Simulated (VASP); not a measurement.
# CaPt2 (P-3m1) in VASP: further runs

CaPt2 is run at these levels: PBE; tasks: single point.

Everything below comes from runs of VASP 6.6.1. Logs are shortened: lines on timing, memory, paths and dates and some standing lists are left out, and cuts for length are marked.

### Step 1. The cell of the first run

The structure is trigonal, space group P-3m1 (No. 164). The conventional cell has a = 2.984 Å, b = 2.984 Å, c = 7.063 Å, α = 90.00°, β = 90.00°, γ = 120.00°. Ca (site symmetry -3m) has 6 Pt at 2.88 Å and 6 Ca at 2.98 Å within 3.8 Å. Pt (site symmetry 3m) has 3 Ca at 2.88 Å and 9 Pt at 2.98 Å within 3.8 Å.

### Step 2. Single point, PBE

Input file INCAR:

```
PREC = Accurate ; ENCUT = 500
EDIFF = 1E-6 ; ISMEAR = 0
SIGMA = 0.1 ; LREAL = False
LASPH = True ; NELM = 120
ALGO = Normal ; ISIF = 2
LWAVE = False ; LCHARG = False
GGA = PE ; NBANDS = 22
GGA_COMPAT = False
```

Input file KPOINTS:

```
regular mesh
0
Gamma
  6 6 2
```

Input file POSCAR:

```
CaPt2
1.0
    2.9837462954      0.0000000027      0.0000000000
   -1.4918731500      2.5840000889      0.0000000000
    0.0000000000      0.0000000000      7.0633267514
Ca Pt
1 2
Direct
    0.0000000000      0.0000000000      0.0000000000
    0.3333333333      0.6666666667      0.6724386195
    0.6666666667      0.3333333333      0.3275613805
```

Potentials or basis: VASP PAW PBE potentials, release 64 (Ca_sv, Pt).

Command:

```bash
cat potpaw_PBE.64/Ca_sv/POTCAR potpaw_PBE.64/Pt/POTCAR > POTCAR
mpirun -np 1 vasp_std > vasp.out
```

OUTCAR:

```text
PREC = Accurate
   ENCUT = 500
   EDIFF = 1E-6
   ISMEAR = 0
   LREAL = False
   LASPH = True
   NELM = 120
   ISIF = 2
   GGA = PE

 ion  position               nearest neighbor table
   1  0.000  0.000  0.000-   2 2.88   3 2.88   2 2.88   3 2.88   3 2.88   2 2.88
   2  0.333  0.667  0.672-   1 2.88   1 2.88   1 2.88   3 2.98   3 2.98   3 2.98
   3  0.667  0.333  0.328-   1 2.88   1 2.88   1 2.88   2 2.98   2 2.98   2 2.98

  LATTYP: Found a hexagonal cell.
 ALAT       =     2.9837462954
 C/A-ratio  =     2.3672678747

  Lattice vectors:

 A1 = (   2.9837462954,   0.0000000027,   0.0000000000)
 A2 = (  -1.4918731500,   2.5840000889,   0.0000000000)
 A3 = (   0.0000000000,   0.0000000000,   7.0633267514)

Analysis of symmetry for initial positions (statically):
=====================================================================
 Subroutine PRICEL returns:
 Original cell was already a primitive cell.

 Routine SETGRP: Setting up the symmetry group for a
 hexagonal supercell.

 Subroutine GETGRP returns: Found 12 space group operations
 (whereof 12 operations were pure point group operations)
 out of a pool of 24 trial point group operations.

The static configuration has the point symmetry D_3d.

Analysis of symmetry for dynamics (positions and initial velocities):
=====================================================================
 Subroutine PRICEL returns:
 Original cell was already a primitive cell.

 Routine SETGRP: Setting up the symmetry group for a
 hexagonal supercell.

 Subroutine GETGRP returns: Found 12 space group operations
 (whereof 12 operations were pure point group operations)
 out of a pool of 24 trial point group operations.

The dynamic configuration has the point symmetry D_3d.

 Subroutine INISYM returns: Found 12 space group operations
 (whereof 12 operations are pure point group operations),
 and found     1 'primitive' translations

----------------------------------------------------------------------------------------

                                     Primitive cell

  volume of cell :      54.4583

  direct lattice vectors                    reciprocal lattice vectors
     2.983746295  0.000000003  0.000000000     0.335149138  0.193498446  0.000000000
    -1.491873150  2.584000089  0.000000000    -0.000000000  0.386996891  0.000000000
     0.000000000  0.000000000  7.063326751     0.000000000  0.000000000  0.141576347

  length of vectors
     2.983746295  2.983746295  7.063326751     0.386996891  0.386996891  0.141576347

  position of ions in fractional coordinates (direct lattice)
     0.000000000  0.000000000  0.000000000
     0.333333333  0.666666667  0.672438619
     0.666666667  0.333333333  0.327561381

  ion indices of the primitive-cell ions
   primitive index   ion index
                 1           1
                 2           2
                 3           3

----------------------------------------------------------------------------------------

 KPOINTS: regular mesh

Automatic generation of k-mesh.
 Grid dimensions read from file:
 generate k-points for:    6    6    2

 Generating k-lattice:

  Cartesian coordinates                     Fractional coordinates (reciprocal lattice)
     0.055858190  0.032249741  0.000000000     0.166666667  0.000000000  0.000000000
    -0.000000000  0.064499482  0.000000000     0.000000000  0.166666667  0.000000000
     0.000000000  0.000000000  0.070788174     0.000000000  0.000000000  0.500000000

  Length of vectors
     0.064499482  0.064499482  0.070788174

  Shift w.r.t. Gamma in fractional coordinates (k-lattice)
     0.000000000  0.000000000  0.000000000

 Subroutine IBZKPT returns following result:
 ===========================================

 Found     14 irreducible k-points:

 Following reciprocal coordinates:
            Coordinates               Weight
  0.000000  0.000000  0.000000      1.000000
  0.166667  0.000000  0.000000      6.000000
  0.333333  0.000000  0.000000      6.000000
  0.500000  0.000000  0.000000      3.000000
  0.166667  0.166667  0.000000      6.000000
  0.333333  0.166667  0.000000     12.000000
  0.333333  0.333333  0.000000      2.000000
  0.000000  0.000000  0.500000      1.000000
  0.166667  0.000000  0.500000      6.000000
  0.333333  0.000000  0.500000      6.000000
  0.500000  0.000000  0.500000      3.000000
  0.166667  0.166667  0.500000      6.000000
  0.333333  0.166667  0.500000     12.000000
  0.333333  0.333333  0.500000      2.000000
   k-points           NKPTS =     14   k-points in BZ     NKDIM =     14   number of bands    NBANDS=     22
   number of dos      NEDOS =    301   number of ions     NIONS =      3
   total plane-waves  NPLWV =  31104
   dimension x,y,z NGX =    24 NGY =   24 NGZ =   54
   dimension x,y,z NGXF=    48 NGYF=   48 NGZF=  108
   ions per type =               1   2
   NGX,Y,Z   is equivalent  to a cutoff of  13.37, 13.37, 12.71 a.u.
   NGXF,Y,Z  is equivalent  to a cutoff of  26.74, 26.74, 25.42 a.u.
 SYSTEM =  unknown system
   PREC   = accura    normal or accurate (medium, high low for compatibility)
   ISTART =      0    job   : 0-new  1-cont  2-samecut
   ICHARG =      2    charge: 1-file 2-atom 10-const
   ISPIN  =      1    spin polarized calculation?
   LNONCOLLINEAR =      F non collinear calculations
   LSORBIT =      F    spin-orbit coupling
   LASPH  =      T    aspherical Exc in radial PAW
   ENCUT  =  500.0 eV  36.75 Ry    6.06 a.u.   5.44  5.44 12.88*2*pi/ulx,y,z
   NELM   =    120;   NELMIN=  2; NELMDL= -5     # of ELM steps
   EDIFF  = 0.1E-05   stopping-criterion for ELM
   LREAL  =      F    real-space projection
   EDIFFG = 0.1E-04   stopping-criterion for IOM
   NSW    =      0    number of steps for IOM
   IBRION =     -1    ionic relax: 0-MD 1-quasi-New 2-CG
   NFREE  =      0    steps in history (QN), initial steepest desc. (CG)
   ISIF   =      2    stress and relaxation
   ISYM   =      2    0-nonsym 1-usesym 2-fastsym
   POTIM  = 0.5000    time-step for ionic-motion
   TEBEG  =    0.0;   TEEND  =   0.0 temperature during run
   PSTRESS=    0.0 pullay stress
   NELECT =      30.0000    total number of electrons
   NUPDOWN=      -1.0000    fix difference up-down
   EMIN   =  10.00;   EMAX   =-10.00  energy-range for DOS
   EFERMI =   0.00;   METHOD = LEGACY
   ISMEAR =     0;   SIGMA  =   0.10  broadening in eV -4-tet -1-fermi 0-gaus
   EFERMI_NEDOS =   21; number of points for ismear=-14 and -15
   IALGO  =     38    algorithm
   IMIX   =      4    mixing-type and parameters
     AMIX     =   0.40;   BMIX     =  1.00
     AMIX_MAG =   1.60;   BMIX_MAG =  1.00
  volume/ion in A,a.u.               =      18.15       122.50
  Fermi-wavevector in a.u.,A,eV,Ry     =   1.342025  2.536060 24.504524  1.801032
  Thomas-Fermi vector in A             =   2.470212
   LORBIT       =      0    0 simple, 1 ext, 2 COOP (PROOUT), +10 PAW based schemes
   GGA     = PE    functional components
   LHFCALC =     F    Hartree Fock is set to
   AEXX    =    0.0000 exact exchange contribution
   IVDW    =     0    specifies the selected vdW correction
   LEPSILON=     F    determine dielectric tensor
   LRPA    =     F    only Hartree local field effects (RPA)
 non-spin polarized calculation
 Gauss-broadening in eV      SIGMA  =   0.10
  energy-cutoff  :      500.00
  volume of cell :       54.46
 maximum number of plane-waves:      1430
 NGX is ok and might be reduce to    24
   NGX = 11   NGY = 11   NGZ = 25

 number of electron      29.9999999 magnetization

 Free energy of the ion-electron system (eV)
  ---------------------------------------------------
  ext. energy  EPLUGINS =         0.00000000
  ---------------------------------------------------
  free energy    TOTEN  =       -14.70575097 eV

  energy without entropy =      -14.69885696  energy(sigma->0) =      -14.70230397

 E-fermi :   7.4624     XC(G=0): -11.8417

 val. band max:        7.4528171450   @ k =   0.5000   0.0000   0.0000
 cond. band min:       7.5454241122   @ k =   0.5000   0.0000   0.0000
 fundamental gap:      0.0926069672
 Fermi energy:         7.4624103751

 k-point     1 :       0.0000    0.0000    0.0000
  band No.  band energies     occupation
      1     -32.9180      2.00000
      2     -13.8449      2.00000
      3     -13.4171      2.00000
      4     -13.4171      2.00000
      5      -0.0964      2.00000
      6       1.8702      2.00000
[... 14 lines left out ...]
     21      13.9827      0.00000
     22      13.9827      0.00000

 k-point     2 :       0.1667    0.0000    0.0000
  band No.  band energies     occupation
      1     -32.8565      2.00000
      2     -13.7792      2.00000
      3     -13.7721      2.00000
      4     -13.4919      2.00000
      5       0.7038      2.00000
      6       2.5661      2.00000
[... 14 lines left out ...]
     21      13.6204      0.00000
     22      13.8380      0.00000

 k-point     3 :       0.3333    0.0000    0.0000
  band No.  band energies     occupation
      1     -32.7306      2.00000
      2     -14.4355      2.00000
      3     -13.6451      2.00000
      4     -13.6377      2.00000
      5       2.2574      2.00000
      6       2.9798      2.00000
[... 14 lines left out ...]
     21      13.5367      0.00000
     22      13.9097      0.00000
[... 226 lines left out ...]
 k-point    13 :       0.3333    0.1667    0.5000
  band No.  band energies     occupation
      1     -32.6664      2.00000
      2     -14.5829      2.00000
      3     -13.8996      2.00000
      4     -13.5768      2.00000
      5       2.9642      2.00000
      6       3.2911      2.00000
[... 14 lines left out ...]
     21      13.9426      0.00000
     22      14.7890      0.00000

 k-point    14 :       0.3333    0.3333    0.5000
  band No.  band energies     occupation
      1     -32.6341      2.00000
      2     -14.3499      2.00000
      3     -14.3499      2.00000
      4     -13.5429      2.00000
      5       3.7824      2.00000
      6       3.8257      2.00000
[... 14 lines left out ...]
     21      13.7257      0.00000
     22      13.7257      0.00000

------------------------ aborting loop because EDIFF is reached ----------------------------------------

  FORCE on cell =-STRESS in cart. coord.  units (eV):
  Direction    XX          YY          ZZ          XY          YZ          ZX
  --------------------------------------------------------------------------------------
  -------------------------------------------------------------------------------------
  Total        0.0561011      0.0561011      0.0218953      0.0000000      0.0000000     -0.0000000
  in kB        1.6505114      1.6505114      0.6441650      0.0000000      0.0000000     -0.0000000
  external PRESSURE =       1.3150626 kB  Pullay stress =       0.0000000 kB

 VOLUME and BASIS-vectors are now :
 -----------------------------------------------------------------------------
  energy-cutoff  :      500.00
  volume of cell :       54.46
      direct lattice vectors                 reciprocal lattice vectors
     2.983746295  0.000000003  0.000000000     0.335149138  0.193498446  0.000000000
    -1.491873150  2.584000089  0.000000000    -0.000000000  0.386996891  0.000000000
     0.000000000  0.000000000  7.063326751     0.000000000  0.000000000  0.141576347

 POSITION                                       TOTAL-FORCE (eV/Angst)
 -----------------------------------------------------------------------------------
      0.00000      0.00000      0.00000        -0.000000      0.000000      0.000000
     -0.00000      1.72267      4.74965         0.000000     -0.000000     -0.032832
      1.49187      0.86133      2.31367        -0.000000      0.000000      0.032832
 -----------------------------------------------------------------------------------
    total drift:                                0.000000      0.000000      0.000000

  FREE ENERGIE OF THE ION-ELECTRON SYSTEM (eV)
  ---------------------------------------------------
  free  energy   TOTEN  =       -14.7057509728 eV

  energy  without entropy=      -14.6988569603  energy(sigma->0) =      -14.70230397
```

Run time: 20 s. Hardware: 1 thread of Intel Xeon 8481C, shared host; peak memory 0.18 GiB.

Results:

```yaml
Free_energy: -14.7058 eV
Pressure: 0.1 GPa
Largest_force: 0.033 eV/Å
Band_gap_on_the_k_mesh: zero (bands 15 and 16 overlap by 2.86 eV)
```

Forces on the atoms (eV/Å):
```
Ca   0.000  0.000  0.000
Pt   0.000  0.000 -0.033
Pt   0.000  0.000  0.033
```

Stress tensor (GPa, compression positive):
```
0.17 0.00 0.00
0.00 0.17 0.00
0.00 0.00 0.06
```

Levels at points of the mesh, in eV from the Fermi level:
```
           k point  band 12  band 13  band 14  band 15  band 16  band 17  band 18  band 19  band 20  band 21
(0.00, 0.00, 0.00)    -1.56    -1.55    -1.41    -1.41    -0.65    -0.65     2.37     3.96     3.96     6.52
(0.50, 0.00, 0.00)    -1.10    -0.28    -0.01     0.08     1.09     2.27     2.46     3.58     5.90     5.99
(0.00, 0.00, 0.50)    -2.49    -1.30    -1.30    -0.83    -0.83     1.43     1.46     3.99     3.99     6.61
(0.50, 0.00, 0.50)    -0.86    -0.01     0.09     0.19     0.82     1.99     2.34     3.38     5.47     5.48
```

Caveat: the k points lie up to 0.44 Å⁻¹ apart, too coarse for converged energies and pressures of a metal; spin-orbit coupling is left out, which moves the levels of the heavy elements.

### Step 3. Single point, PBE

This run uses another cell than the first one, of 23.82 Å³/atom.

Input file INCAR:

```
ALGO = Normal ; EDIFF = 1E-6
ENCUT = 500 ; GGA = PE
GGA_COMPAT = F ; ISIF = 2
ISMEAR = 0 ; LASPH = T
LCHARG = F ; LREAL = F
LWAVE = F ; NBANDS = 22
NELM = 120 ; PREC = Accurate
SIGMA = 0.1
```

Input file KPOINTS:

```
k-points
0
Gamma
  6 6 2
```

Input file POSCAR:

```
CaPt2
1.0
    3.2295552300      0.0000000000      0.0000000000
   -1.6147776200      2.7968768800      0.0000000000
    0.0000000000      0.0000000000      7.9107624200
Ca Pt
1 2
Direct
    0.0000000000      0.0000000000      0.0000000000
    0.3333333300      0.6666666700      0.6666666700
    0.6666666700      0.3333333300      0.3333333300
```

Potentials or basis: VASP PAW PBE potentials, release 64 (Ca_sv, Pt).

Command:

```bash
cat potpaw_PBE.64/Ca_sv/POTCAR potpaw_PBE.64/Pt/POTCAR > POTCAR
mpirun -np 1 vasp_std > vasp.out
```

Wall time 12 s (1 thread of Intel Xeon 8481C, shared host); peak memory 0.19 GiB.

Results (log left out):

| Quantity | Value |
| --- | --- |
| Free energy | -13.4755 eV |
| Pressure | -16.3 GPa |
| Largest force | 0.591 eV/Å |
| Band gap on the k mesh | zero (bands 15 and 16 overlap by 2.03 eV) |

Forces in eV/Å, atoms in the order of the input:
```
Ca   0.000  0.000  0.000
Pt   0.000  0.000  0.591
Pt   0.000  0.000 -0.591
```

Stress tensor (GPa, compression positive):
```
-12.52   0.00   0.00
  0.00 -12.52   0.00
  0.00   0.00 -23.78
```

Levels at points of the mesh, in eV from the Fermi level:
| k point | band 14 | band 15 | band 16 | band 17 | band 18 | band 19 |
| --- | --- | --- | --- | --- | --- | --- |
| (0.00, 0.00, 0.00) | -0.91 | -0.91 | -0.44 | -0.44 | 2.05 | 3.32 |
| (0.50, 0.00, 0.00) | 0.05 | 0.31 | 0.91 | 1.91 | 2.00 | 2.70 |
| (0.00, 0.00, 0.50) | -0.87 | -0.50 | -0.50 | 0.85 | 1.11 | 3.33 |
| (0.50, 0.00, 0.50) | 0.05 | 0.24 | 1.07 | 1.56 | 2.25 | 2.30 |

Caveat: the k points lie up to 0.40 Å⁻¹ apart, too coarse for converged energies and pressures of a metal; spin-orbit coupling is left out, which moves the levels of the heavy elements.

The gap in the log of VASP goes by the Fermi energy; the results here count the filled bands.